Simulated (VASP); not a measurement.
# Cr(110), as cut: electronic structure

How does Cr(110) behave as a surface?

Method: PBE, spin-polarised from a ferromagnetic start; plane waves and PAW (Cr), in VASP 6.6.1.

## Step 1: The structure

The cell holds 7 atoms: 7 Cr. Cell: a = 2.494 Å, b = 2.494 Å, c = 30.219 Å, α = 90.0°, β = 90.0°, γ = 70.5°. Vacuum lies along c.

As a file:

```cif
data_structure
_symmetry_space_group_name_H-M 'P 1'
_symmetry_Int_Tables_number 1
_cell_length_a 2.4942
_cell_length_b 2.4942
_cell_length_c 30.2188
_cell_angle_alpha 90.000
_cell_angle_beta 90.000
_cell_angle_gamma 70.529
_cell_volume 177.23
loop_
_atom_site_label
_atom_site_type_symbol
_atom_site_fract_x
_atom_site_fract_y
_atom_site_fract_z
_atom_site_occupancy
Cr1 Cr 0.00000 0.00000 0.29783 1
Cr2 Cr 0.50000 0.50000 0.36522 1
Cr3 Cr 0.00000 0.00000 0.43261 1
Cr4 Cr 0.50000 0.50000 0.50000 1
Cr5 Cr 0.00000 0.00000 0.56739 1
Cr6 Cr 0.50000 0.50000 0.63478 1
Cr7 Cr 0.00000 0.00000 0.70217 1
```

## Step 2: Vacuum level and density of states

A static run writes the electrostatic potential without exchange and correlation (LVHAR), which is flat in the vacuum and gives the level to count from. The dipole correction cancels the field that unlike faces would set up across the vacuum.

Contents of INCAR:

```
SYSTEM = Cr
PREC = Normal
ENCUT = 300
EDIFF = 1E-06
NELM = 120
ISMEAR = -1
SIGMA = 0.1
LREAL = .FALSE.
ALGO = Fast
GGA = PE
NBANDS = 55
ISPIN = 2
MAGMOM = 3 3 3 3 3 3 3
LASPH = .TRUE.
LMAXMIX = 4
LORBIT = 11
LWAVE = .FALSE.
LCHARG = .TRUE.
IDIPOL = 3
LDIPOL = .TRUE.
DIPOL = 0.5 0.5 0.5
LVHAR = .TRUE.
LVACPOTAV = .TRUE.
LELF = .TRUE.
NEDOS = 1500
```

Contents of POSCAR:

```
Cr
1.0
    2.0364675298     -1.4400000000      0.0000000000
    2.0364675298      1.4400000000      0.0000000000
    0.0000000000      0.0000000000     30.2188051789
Cr
7
Direct
    0.0000000000      0.0000000000      0.2978277912
    0.5000000000      0.5000000000      0.3652185275
    0.0000000000      0.0000000000      0.4326092637
    0.5000000000      0.5000000000      0.5000000000
    0.0000000000      0.0000000000      0.5673907363
    0.5000000000      0.5000000000      0.6347814725
    0.0000000000      0.0000000000      0.7021722088
```

Contents of KPOINTS:

```
Automatic mesh
0
Gamma
17 17 1
0 0 0
```

Contents of KPOINTS_OPT:

```
Line mode
14
Line-mode
Reciprocal
  0.00000000   0.00000000   0.00000000 GAMMA
  0.37500000  -0.37500000   0.00000000 X

  0.37500000  -0.37500000   0.00000000 X
  0.62500000   0.37500000   0.00000000 A1

  0.62500000   0.37500000   0.00000000 A1
  0.50000000   0.50000000   0.00000000 Y

  0.50000000   0.50000000   0.00000000 Y
  0.00000000   0.00000000   0.00000000 GAMMA
```

The projector-augmented-wave data sets are Cr (PBE family, release 64).

Run with:

```sh
$ mpirun -np 2 vasp_std
```

Log:

```text
[banner, memory and clock lines left out]
running    2 mpi-ranks, on    1 nodes
 distrk:  each k-point on    2 cores,    1 groups
 distr:  one band on    1 cores,    2 groups

 POSCAR found type information on POSCAR Cr
 POSCAR found :  1 types and       7 ions
 LDA part: xc-table for (Slater+PW92), standard interpolation
|                                                                             |
|           W    W    AA    RRRRR   N    N  II  N    N   GGGG   !!!           |
|           W    W   A  A   R    R  NN   N  II  NN   N  G    G  !!!           |
|           W    W  A    A  R    R  N N  N  II  N N  N  G       !!!           |
|           W WW W  AAAAAA  RRRRR   N  N N  II  N  N N  G  GGG   !            |
|           WW  WW  A    A  R   R   N   NN  II  N   NN  G    G                |
|           W    W  A    A  R    R  N    N  II  N    N   GGGG   !!!           |
|                                                                             |
|     The number of bands has been changed from the values supplied in        |
|     The orbitals not found in the WAVECAR file will be initialized with     |
|     random numbers, which is usually adequate. For correlated               |
|     calculations, however, you should redo the groundstate calculation.     |
|     I found NBANDS = 55. Now, NBANDS = 56.                                  |
|                                                                             |

 POSCAR, INCAR and KPOINTS ok, starting setup
 FFT: planning ... GRIDC
 FFT: planning ... GRID_SOFT
 FFT: planning ... GRID
 WAVECAR not read
 entering main loop
       N       E                     dE             d eps       ncg     rms          rms(c)
DAV:   1     0.272004789740E+03    0.27200E+03   -0.10935E+04 18256   0.516E+02
DAV:   2    -0.433986737838E+02   -0.31540E+03   -0.27663E+03 18192   0.164E+02
DAV:   3    -0.669220612800E+02   -0.23523E+02   -0.21038E+02 20072   0.632E+01
DAV:   4    -0.674845406489E+02   -0.56248E+00   -0.56025E+00 20776   0.119E+01
DAV:   5    -0.674952768533E+02   -0.10736E-01   -0.10736E-01 21456   0.142E+00    0.370E+01
RMM:   6    -0.177920522241E+03   -0.11043E+03   -0.85128E+01 24616   0.455E+01    0.956E+01
RMM:   7    -0.526040136417E+02    0.12532E+03   -0.89954E+00 19894   0.168E+01    0.283E+01
RMM:   8    -0.102247709304E+03   -0.49644E+02   -0.27559E+01 23311   0.281E+01    0.690E+01
RMM:   9    -0.569156526631E+02    0.45332E+02   -0.51191E+00 20136   0.147E+01    0.285E+01
RMM:  10    -0.527460712349E+02    0.41696E+01   -0.22156E+00 21235   0.762E+00    0.199E+01
RMM:  11    -0.515066512323E+02    0.12394E+01   -0.55697E-01 20819   0.386E+00    0.146E+01
RMM:  12    -0.512336135031E+02    0.27304E+00   -0.12503E-01 21134   0.161E+00    0.140E+01
RMM:  13    -0.507163895356E+02    0.51722E+00   -0.83379E-02 21182   0.144E+00    0.140E+01
RMM:  14    -0.510728517270E+02   -0.35646E+00   -0.96390E-02 21882   0.154E+00    0.157E+01
RMM:  15    -0.517088903353E+02   -0.63604E+00   -0.44476E-01 26032   0.365E+00    0.108E+01
RMM:  16    -0.537821988313E+02   -0.20733E+01   -0.65557E-01 28430   0.328E+00    0.862E+00
RMM:  17    -0.550501204553E+02   -0.12679E+01   -0.51971E-01 26260   0.279E+00    0.797E+00
RMM:  18    -0.553208601763E+02   -0.27074E+00   -0.21636E-01 23842   0.238E+00    0.606E+00
RMM:  19    -0.560758507868E+02   -0.75499E+00   -0.78546E-02 22791   0.105E+00    0.584E+00
RMM:  20    -0.568502040885E+02   -0.77435E+00   -0.30201E-02 22135   0.688E-01    0.605E+00
RMM:  21    -0.574776380275E+02   -0.62743E+00   -0.81686E-02 24719   0.115E+00    0.278E+00
RMM:  22    -0.583810507722E+02   -0.90341E+00   -0.82308E-02 24267   0.106E+00    0.205E+00
RMM:  23    -0.605340460831E+02   -0.21530E+01   -0.59587E-01 29115   0.208E+00    0.277E+00
RMM:  24    -0.609379573218E+02   -0.40391E+00   -0.15562E-01 25414   0.937E-01    0.307E+00
RMM:  25    -0.606049314705E+02    0.33303E+00   -0.12803E-01 24492   0.829E-01    0.282E+00
RMM:  26    -0.604374809792E+02    0.16745E+00   -0.50844E-01 30587   0.213E+00    0.168E+00
RMM:  27    -0.600039909846E+02    0.43349E+00   -0.26346E-01 29075   0.157E+00    0.252E+00
RMM:  28    -0.584981273979E+02    0.15059E+01   -0.29846E-01 28606   0.151E+00    0.347E+00
RMM:  29    -0.591763705252E+02   -0.67824E+00   -0.12182E-01 26180   0.994E-01    0.285E+00
RMM:  30    -0.610344669083E+02   -0.18581E+01   -0.55044E-01 30786   0.197E+00    0.206E+00
[...]
RMM:  51    -0.640168535552E+02    0.14726E-04   -0.33436E-04 22716   0.719E-02    0.941E-02
RMM:  52    -0.640173682467E+02   -0.51469E-03   -0.12602E-04 22471   0.555E-02    0.650E-02
RMM:  53    -0.640177252830E+02   -0.35704E-03   -0.89076E-05 22445   0.293E-02    0.388E-02
RMM:  54    -0.640178395742E+02   -0.11429E-03   -0.51737E-05 22503   0.248E-02    0.203E-02
RMM:  55    -0.640178853438E+02   -0.45770E-04   -0.21982E-05 22129   0.135E-02    0.161E-02
RMM:  56    -0.640178835773E+02    0.17664E-05   -0.35827E-06 20077   0.797E-03    0.118E-02
RMM:  57    -0.640178955827E+02   -0.12005E-04   -0.15132E-06 17859   0.492E-03    0.104E-02
RMM:  58    -0.640179018203E+02   -0.62375E-05   -0.10347E-06 17169   0.369E-03    0.929E-03
RMM:  59    -0.640179051139E+02   -0.32936E-05   -0.57410E-07 16631   0.293E-03    0.625E-03
RMM:  60    -0.640179071068E+02   -0.19929E-05   -0.26180E-07 16024   0.230E-03    0.387E-03
RMM:  61    -0.640179086250E+02   -0.15183E-05   -0.22137E-07 15752   0.190E-03    0.203E-03
RMM:  62    -0.640179095822E+02   -0.95713E-06   -0.14147E-07 15537   0.136E-03
|                                                                             |
|           W    W    AA    RRRRR   N    N  II  N    N   GGGG   !!!           |
|           W    W   A  A   R    R  NN   N  II  NN   N  G    G  !!!           |
|           W    W  A    A  R    R  N N  N  II  N N  N  G       !!!           |
|           W WW W  AAAAAA  RRRRR   N  N N  II  N  N N  G  GGG   !            |
|           WW  WW  A    A  R   R   N   NN  II  N   NN  G    G                |
|           W    W  A    A  R    R  N    N  II  N    N   GGGG   !!!           |
|                                                                             |
|     Did not find any points to average over, which means that no vacuum     |
|     field-free region was found. Please increase the size of  your cell     |
|     in the dimension of the dipole correction to obtain accurate            |
|     workfunction values.                                                    |
|                                                                             |

   1 F= -.64017910E+02 E0= -.63902250E+02  d E =-.231318E+00  mag=     0.0006
 Start KPOINTS_OPT (optional k-point list driver)
k-point batch [1-56\56]
       N       E                     dE             ncg
DAV:   1     0.153055813606E+05   -0.51073E+05    12584
DAV:   2    -0.140801000419E+04   -0.16714E+05    12584
DAV:   3    -0.256906867377E+04   -0.11611E+04    14208
DAV:   4    -0.259529333206E+04   -0.26225E+02    14232
DAV:   5    -0.259574827624E+04   -0.45494E+00    15576
DAV:   6    -0.259576080217E+04   -0.12526E-01    14568
DAV:   7    -0.259576145784E+04   -0.65568E-03    15584
DAV:   8    -0.259576148849E+04   -0.30650E-04    12944
DAV:   9    -0.259576148990E+04   -0.14033E-05     8736
DAV:  10    -0.259576149021E+04   -0.31199E-06     8736
```

The job ended after 8.1 min (2 MPI ranks of Intel Xeon 6975P-C (Granite Rapids), shared host; peak memory 0.99 GiB).

The logs omit lines about the potential files and the build; timing stands in the text.

Parts of OUTCAR (step 2):

```text
ion  position               nearest neighbor table
   1  0.000  0.000  0.298-   2 2.49   2 2.49   2 2.88   2 2.88
   2  0.500  0.500  0.365-   3 2.49   3 2.49   1 2.49   1 2.49   3 2.88   3 2.88   1 2.88   1 2.88

  LATTYP: Found a base centered orthorhombic cell.
 ALAT       =     2.8800000000
 B/A-ratio  =     1.4142135624
 C/A-ratio  =    10.4926406871

 Subroutine GETGRP returns: Found  8 space group operations
 (whereof  8 operations were pure point group operations)

The static configuration has the point symmetry D_2h.

 Found     81 irreducible k-points:

   k-points           NKPTS =     81   k-points in BZ     NKDIM =     81   number of bands    NBANDS=     56

   dimension x,y,z NGX =    12 NGY =   12 NGZ =  128
   dimension x,y,z NGXF=    24 NGYF=   24 NGZF=  256

   ENCUT  =  300.0 eV  22.05 Ry    4.70 a.u.   3.52  3.52 42.68*2*pi/ulx,y,z

   NELECT =      42.0000    total number of electrons

 k-points in reciprocal lattice and weights: Automatic mesh
   0.00000000  0.00000000  0.00000000       0.003
   0.05882353  0.00000000  0.00000000       0.014
   0.11764706  0.00000000  0.00000000       0.014
   0.17647059  0.00000000  0.00000000       0.014
   0.23529412  0.00000000  0.00000000       0.014
   0.29411765  0.00000000  0.00000000       0.014
   0.35294118  0.00000000  0.00000000       0.014
   0.41176471  0.00000000  0.00000000       0.014
   0.47058824  0.00000000  0.00000000       0.014
[...]
0.47058824  0.47058824  0.00000000       0.007
  -0.47058824  0.47058824  0.00000000       0.007

 dipolmoment           0.000000      0.000000      0.000000 electrons x Angstroem

 average (electrostatic) potential at core
       1 -47.9529       2 -48.1433       3 -48.1074       4 -48.1194       5 -48.1074
       6 -48.1433       7 -47.9529

 E-fermi :   0.9325

 spin component 1
 k-point     1 :       0.0000    0.0000    0.0000
  band No.  band energies     occupation
    ...
     18       0.0266      0.99988
     19       0.0533      0.99985
     20       0.1776      0.99947
     21       0.5345      0.98164
     22       0.5514      0.97834
     23       1.0930      0.16724
     24       1.2846      0.02871
     25       1.7015      0.00046
     26       1.7333      0.00033
     27       1.7719      0.00023
    ...

 k-point     2 :       0.0588    0.0000    0.0000
  band No.  band energies     occupation
    ...
     18      -0.0022      0.99991
     19       0.1062      0.99974
     20       0.2363      0.99905
     21       0.4091      0.99469
     22       0.6124      0.96085
     23       1.0526      0.23129
     24       1.1784      0.07878
     25       1.3900      0.01020
     26       1.6525      0.00075
     27       1.6904      0.00051
    ...

 k-point     3 :       0.1176    0.0000    0.0000
  band No.  band energies     occupation
    ...
     20       0.2905      0.99837
     21       0.4094      0.99468
     22       0.5973      0.96617
     23       0.8064      0.77918
     24       0.8756      0.63839
     25       1.4263      0.00711
     26       1.5792      0.00155
     27       1.6129      0.00111
     28       1.7191      0.00038
     29       1.7730      0.00022
    ...

 k-point     4 :       0.1765    0.0000    0.0000
  band No.  band energies     occupation
    ...
     19      -0.1076      0.99997
     20       0.1612      0.99955
     21       0.2135      0.99925
     22       0.7109      0.90160
     23       0.7940      0.79975
     24       1.1440      0.10761
     25       1.5675      0.00174
     26       1.5881      0.00142
     27       1.6596      0.00069
     28       1.7226      0.00037
    ...

 k-point     5 :       0.2353    0.0000    0.0000
  band No.  band energies     occupation
    ...
     17      -0.4042      1.00000
     18      -0.2496      0.99999
     19      -0.2412      0.99999
     20      -0.0640      0.99995
     21      -0.0541      0.99995
     22       1.1636      0.09022
     23       1.1842      0.07462
     24       1.5023      0.00334
     25       1.6187      0.00105
     26       1.6383      0.00086
    ...

 k-point     6 :       0.2941    0.0000    0.0000
  band No.  band energies     occupation
    ...
     17      -0.4475      1.00000
     18      -0.2695      0.99999
     19      -0.2417      0.99999
     20       0.1156      0.99972
     21       0.1284      0.99968
     22       1.5795      0.00155
     23       1.6662      0.00065
     24       1.6790      0.00057
     25       1.7386      0.00032
     26       1.7827      0.00020
    ...

  Total       -8.7403307     -8.3353096     -6.6578490      0.0000000      0.0000000      0.0000000
  in kB      -79.0116590    -75.3503118    -60.1862463      0.0000000      0.0000000      0.0000000
  external PRESSURE =     -71.5160724 kB  Pullay stress =       0.0000000 kB

  energy-cutoff  :      300.00
  volume of cell :      177.23
      direct lattice vectors                 reciprocal lattice vectors
     2.036467530 -1.440000000  0.000000000     0.245523188 -0.347222222  0.000000000
     2.036467530  1.440000000  0.000000000     0.245523188  0.347222222  0.000000000
     0.000000000  0.000000000 30.218805179     0.000000000  0.000000000  0.033091977

 POSITION                                       TOTAL-FORCE (eV/Angst)
 -----------------------------------------------------------------------------------
      0.00000      0.00000      9.00000         0.000000      0.000000      0.836521
      2.03647      0.00000     11.03647         0.000000      0.000000     -0.461466
      0.00000      0.00000     13.07294         0.000000      0.000000      0.024589
      2.03647      0.00000     15.10940        -0.000000      0.000000      0.000000
      0.00000      0.00000     17.14587         0.000000      0.000000     -0.024589
      2.03647      0.00000     19.18234        -0.000000      0.000000      0.461466
      0.00000      0.00000     21.21881        -0.000000      0.000000     -0.836521
 -----------------------------------------------------------------------------------
    total drift:                                0.000000     -0.000000      0.000000

  FREE ENERGIE OF THE ION-ELECTRON SYSTEM (eV)
  ---------------------------------------------------
  free  energy   TOTEN  =       -64.0179095822 eV

  energy  without entropy=      -63.7865912483  energy(sigma->0) =      -63.90225042

 vacuum level on the upper side and lower side of the slab         5.782         5.782

 total charge
# of ion       s       p       d       tot
------------------------------------------
    1        0.516   0.498   4.332   5.346
    2        0.541   0.679   4.386   5.607
    3        0.542   0.686   4.383   5.611
    4        0.542   0.693   4.374   5.609
    5        0.542   0.686   4.383   5.611
    6        0.541   0.679   4.386   5.607
    7        0.516   0.498   4.332   5.346
--------------------------------------------------
tot          3.739   4.420  30.578  38.737

 magnetization (x)
# of ion       s       p       d       tot
------------------------------------------
    1        0.000   0.000   0.000   0.000
    2       -0.000   0.000   0.000   0.000
    3        0.000   0.000   0.000   0.000
    4       -0.000  -0.000  -0.000  -0.000
    5        0.000   0.000   0.000   0.000
    6       -0.000   0.000   0.000   0.000
    7        0.000   0.000   0.000   0.000
--------------------------------------------------
tot          0.000   0.000   0.000   0.000

[... 6 further parts left out ...]
```

The moments of the start collapse, so the state is non-magnetic; other starts or orders were not tried. With spin, VASP writes an ELF for each channel. The data set Cr keeps the semicore shell frozen, which is cheaper and a little less accurate.

Numbers from this step:

```
electronic cycles                                 : 62
electrons                                         : 42
free energy (TOTEN)                               : -64.0179 eV
energy at zero smearing                           : -63.9023 eV
Fermi energy                                      : 0.9325 eV
moment of the cell, from the last line of the log : 0 μB
labelled metallic, from the levels on this mesh   : yes
DOS at the Fermi level                            : 6.753 states/eV/cell
dipole moment                                     : 0, 0, 0 e·Å
vacuum levels                                     : 5.782, 5.782 eV
work functions of the upper and lower face        : 4.849, 4.849 eV
```

The spin moment in the PAW sphere vanishes on all atoms.

Spin up. Electronic bands along the path, in eV, zero at the Fermi level; # counts the bands kept:

```csv
point,#18,#19,#20,#21,#22,#23,#24,#25
Γ,-0.91,-0.88,-0.75,-0.40,-0.38,0.16,0.35,0.77
0.54 of the way,-1.28,-1.11,-0.87,-0.83,-0.47,0.03,0.24,0.48
X,-0.75,-0.11,0.06,0.08,0.56,1.09,1.16,1.16
0.54 of the way,-0.31,0.04,0.70,0.81,0.92,0.96,1.01,1.06
A1,-0.75,-0.11,0.06,0.08,0.56,1.09,1.16,1.16
0.46 of the way,-0.15,0.49,0.51,0.79,0.84,0.89,0.97,1.06
Y,0.41,0.46,0.61,0.70,0.70,0.93,1.02,1.45
0.46 of the way,-0.45,-0.24,-0.20,-0.19,-0.19,-0.15,0.10,0.25
Γ,-0.91,-0.88,-0.75,-0.40,-0.38,0.16,0.35,0.77
```

The density of states has structure finer than the step of the table below, so its rows give means over 0.5 eV, whole bins alone (the curve runs from -9.22 to 7.94 eV). Peaks (eV: height): total -3.27: 9.10, -2.05: 14.1, 1.31: 20.9; Cr s -3.88: 1.40; Cr p -3.27: 0.999, -1.29: 1.53, 5.88: 0.752; Cr d -2.05: 12.1, 1.31: 19.8.

Means over bins of 0.076 eV. Table of density of states by energy, zero at the Fermi level; means over each step; values in states/eV/cell:

```csv
energy (eV),total,Cr s,Cr p,Cr d
-8.5,0,0,0,0
-8.0,0.00377,0.00319,4.0e-6,0
-7.5,0.109,0.0907,0.00322,0
-7.0,0.318,0.253,0.0199,7.4e-4
-6.5,0.477,0.359,0.0472,0.00625
-6.0,0.700,0.488,0.0948,0.0222
-5.5,0.865,0.551,0.146,0.0536
-5.0,1.21,0.680,0.227,0.144
-4.5,2.10,0.903,0.357,0.596
-4.0,5.15,1.30,0.569,2.77
-3.5,7.98,1.16,0.849,5.22
-3.0,8.12,0.725,0.815,5.87
-2.5,8.44,0.205,0.742,6.97
-2.0,13.5,0.135,1.10,11.5
-1.5,13.2,0.195,1.40,10.8
-1.0,11.5,0.211,1.24,9.25
-0.5,6.83,0.137,0.857,5.20
0.0,7.21,0.104,0.639,5.87
0.5,12.6,0.116,0.550,11.3
1.0,18.6,0.0986,0.372,17.5
1.5,17.5,0.140,0.384,16.5
2.0,9.58,0.154,0.388,8.71
2.5,4.76,0.149,0.401,3.96
3.0,2.53,0.149,0.471,1.66
3.5,2.58,0.159,0.602,1.55
4.0,2.16,0.136,0.598,1.14
4.5,2.45,0.138,0.721,1.15
5.0,2.33,0.116,0.645,0.868
5.5,2.37,0.102,0.651,0.760
6.0,2.39,0.0909,0.663,0.707
6.5,2.03,0.0663,0.512,0.472
7.0,2.54,0.124,0.570,0.546
7.5,2.70,0.147,0.556,0.552
```

The planar average of the electrostatic potential oscillates, so the rows of the table below give means over windows of 2.01 Å about each position, cut where the curve ends. Its maxima inside the range that stand out by 2 % of the span (Å: eV): 10.0: -1.84, 12.0: -1.90, 14.0: -1.90, 16.2: -1.90, 18.2: -1.90, 20.2: -1.84. Its minima: 9.0: -12.0, 11.0: -12.3, 13.1: -12.3, 15.1: -12.3, 17.1: -12.3, 19.2: -12.3, 21.2: -12.0.

Zero at the Fermi level. Planar average of the electrostatic potential against height; means over each step:

height (Å), planar average of the electrostatic potential (eV) and a bar from the least value:
```
     1.00        4.9 ##############################
     3.01        4.9 ##############################
     5.02        4.8 ##############################
     7.03        3.7 ###########################
     9.04       -7.0 #
    11.05       -7.3 
    13.06       -7.3 
    15.07       -7.3 
    17.08       -7.3 
    19.09       -7.3 
    21.10       -7.1 #
    23.11        3.6 ###########################
    25.12        4.8 ##############################
    27.13        4.9 ##############################
    29.14        4.9 ##############################
```

[end of part 1 of 2]

[Lines on the potential files, build, host, timing and source positions are cut from VASP's logs without a mark.]

[Logs are printed without paths, hosts, clocks, repeated set-up lines and the standing remarks that a program may print on its own settings, such as how far it seeks lower states.]

[Hosts, paths, dates, database ids (printed as entryN), source tags and the programs' standing remarks are cut or masked in the printed files.]

[In band tables of VASP the shares of atoms and orbitals are scaled to a sum of 1 inside the atoms' spheres.]

[Runs that stopped without an error message from VASP are left out.]
